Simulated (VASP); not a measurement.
The system is Zr3PdSe4.

```
CELL_PARAMETERS angstrom
-3.68187 3.68187 3.68187
3.68187 -3.68187 3.68187
3.68187 3.68187 -3.68187
ATOMIC_POSITIONS crystal
Zr 0.00000 0.50000 0.50000
Zr 0.50000 0.00000 0.50000
Zr 0.50000 0.50000 0.00000
Pd 0.00000 0.00000 0.00000
Se 0.34217 0.00000 0.00000
Se 0.00000 0.34217 0.00000
Se 0.00000 0.00000 0.34217
Se 0.65783 0.65783 0.65783
```

The cell was built by a generator and needn't be a form met in nature.

* Program: VASP 6.6.1
* Task: relaxation of cell and atoms
* Functional: PBE
* Potentials or basis: VASP PAW PBE potentials, release 64 (Zr_sv, Pd, Se)
* Cutoff: 520 eV
* k mesh: 3 × 3 × 3
* Occupations: gaussian, width 0.15 eV
* Spin: no spin polarisation

At the start: pressure -1.2 GPa; volume 24.96 Å³/atom.

Q: How do energy, volume and symmetry change on relaxing?

A: Over 10 steps the energy falls by 876.3 meV/atom and the volume is 18.96 Å³/atom (-24.0 %); space group I-43m (No. 217, to 0.05 Å).

Step by step:
| step | energy change (eV) | largest force (eV/Å) | pressure (GPa) | volume (Å³) |
| --- | --- | --- | --- | --- |
| 1 | 0.0000 | 6.3712 | -1.22 | 199.65 |
| 2 | -4.2659 | 1.0751 | -12.28 | 194.21 |
| 3 | -4.6385 | 0.3934 | -13.57 | 192.70 |
| 4 | -6.2065 | 0.8985 | 16.81 | 136.39 |
| 5 | -6.8662 | 0.7583 | 1.33 | 152.68 |
| 6 | -6.8664 | 0.7612 | 1.85 | 151.94 |
| 7 | -6.9763 | 0.3127 | 1.57 | 150.70 |
| 8 | -7.0007 | 0.0581 | 1.57 | 149.68 |
| 9 | -6.9932 | 0.0346 | -2.01 | 154.44 |
| 10 | -7.0103 | 0.0172 | 0.00 | 151.70 |

Final structure:
```cif
data_structure
_symmetry_space_group_name_H-M 'P 1'
_symmetry_Int_Tables_number 1
_cell_length_a 5.8193
_cell_length_b 5.8193
_cell_length_c 5.8193
_cell_angle_alpha 109.471
_cell_angle_beta 109.471
_cell_angle_gamma 109.471
_cell_volume 151.70
loop_
_atom_site_label
_atom_site_type_symbol
_atom_site_fract_x
_atom_site_fract_y
_atom_site_fract_z
_atom_site_occupancy
Zr1 Zr 0.00000 0.50000 0.50000 1
Zr2 Zr 0.50000 0.00000 0.50000 1
Zr3 Zr 0.50000 0.50000 0.00000 1
Pd1 Pd 0.00000 0.00000 0.00000 1
Se1 Se 0.44133 0.00000 0.00000 1
Se2 Se 0.00000 0.44133 0.00000 1
Se3 Se 0.00000 0.00000 0.44133 1
Se4 Se 0.55867 0.55867 0.55867 1
```

Caveat: the k mesh is coarse (spacing up to 0.40 Å⁻¹), so the values aren't converged; the volume moved by over 15 % at a fixed basis, so the end points are rough; the relaxation stopped at a loose force limit of 0.08 eV/Å, so its end isn't a converged minimum.

Run time: the PBE cell relaxation behind this (8 atoms in its input) took 3.6 min (wall time) on one MPI rank of Intel Xeon Platinum 8488C (Sapphire Rapids). Command: `mpirun -np 1 vasp_std > vasp.out`. The host was shared with other jobs, which can slow a run.
